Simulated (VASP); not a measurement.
Given:

```
CELL_PARAMETERS angstrom
      5.70744     0.00000     0.00000
      0.00000     5.70744     0.00000
      0.00000     0.00000    20.00445
ATOMIC_POSITIONS crystal
  Al 0.25000 0.25000 0.34869
  Al 0.75000 0.25000 0.34869
  Al 0.25000 0.75000 0.34869
  Al 0.75000 0.75000 0.34869
  Al 0.00000 0.00000 0.44956
  Al 0.50000 0.00000 0.44956
  Al 0.00000 0.50000 0.44956
  Al 0.50000 0.50000 0.44956
  Al 0.25000 0.25000 0.55044
  Al 0.75000 0.25000 0.55044
  Al 0.25000 0.75000 0.55044
  Al 0.75000 0.75000 0.55044
  Al 0.00000 0.00000 0.65131
  Al 0.50000 0.00000 0.65131
  Al 0.00000 0.50000 0.65131
  Al 0.50000 0.50000 0.65131
  Cl 0.25000 0.25000 0.71796
```

Method: PBE GGA, VASP's PBE PAW potentials (set 64) (plane waves; VASP). Settings: PREC = Normal, EDIFF = 1E-5, 400 eV cut-off, 5×5×1 Γ-centred mesh, first-order Methfessel-Paxton smearing of 0.10 eV, potentials Al Cl.

**Question.** The ions are relaxed. Predict the relaxed structure.

**Answer.** 
```
CELL_PARAMETERS angstrom
      5.70744     0.00000     0.00000
      0.00000     5.70744     0.00000
      0.00000     0.00000    20.00445
ATOMIC_POSITIONS crystal
  Al 0.25000 0.25000 0.33950
  Al 0.75000 0.25000 0.34261
  Al 0.25000 0.75000 0.34261
  Al 0.75000 0.75000 0.34441
  Al 0.00301 0.00301 0.44555
  Al 0.49699 0.00301 0.44555
  Al 0.00301 0.49699 0.44555
  Al 0.49699 0.49699 0.44555
  Al 0.25000 0.25000 0.55561
  Al 0.75000 0.25000 0.55218
  Al 0.25000 0.75000 0.55218
  Al 0.75000 0.75000 0.54525
  Al 0.98816 0.98816 0.65408
  Al 0.51184 0.98816 0.65408
  Al 0.98816 0.51184 0.65408
  Al 0.51184 0.51184 0.65408
  Cl 0.25000 0.25000 0.74513
```

**Question.** How much energy does the relaxation gain?

**Answer.** The energy (σ→0) changes by -59.9 meV/atom, in 13 ionic steps.

| step | E(σ→0) (eV) | max force (eV/Å) | pressure (GPa) | volume (Å³) |
|---|---|---|---|---|
| 1 | -58.3766 | 2.926 | 0.15 | 651.64 |
| 2 | -58.9706 | 1.539 | -0.20 | 651.64 |
| 3 | -59.1432 | 0.785 | -0.34 | 651.64 |
| 4 | -59.1447 | 0.749 | -0.34 | 651.64 |
| 5 | -59.2355 | 0.395 | -0.52 | 651.64 |
| 6 | -59.3397 | 0.397 | -0.91 | 651.64 |
| 7 | -59.3407 | 0.473 | -0.95 | 651.64 |
| 8 | -59.3758 | 0.269 | -1.08 | 651.64 |
| 9 | -59.3875 | 0.134 | -1.21 | 651.64 |
| 10 | -59.3933 | 0.056 | -1.26 | 651.64 |
| 11 | -59.3942 | 0.034 | -1.31 | 651.64 |
| 12 | -59.3941 | 0.035 | -1.31 | 651.64 |
| 13 | -59.3945 | 0.015 | -1.31 | 651.64 |

The cell is a thin slab with vacuum, built from Al (fcc): (100) face, Cl adsorbed.
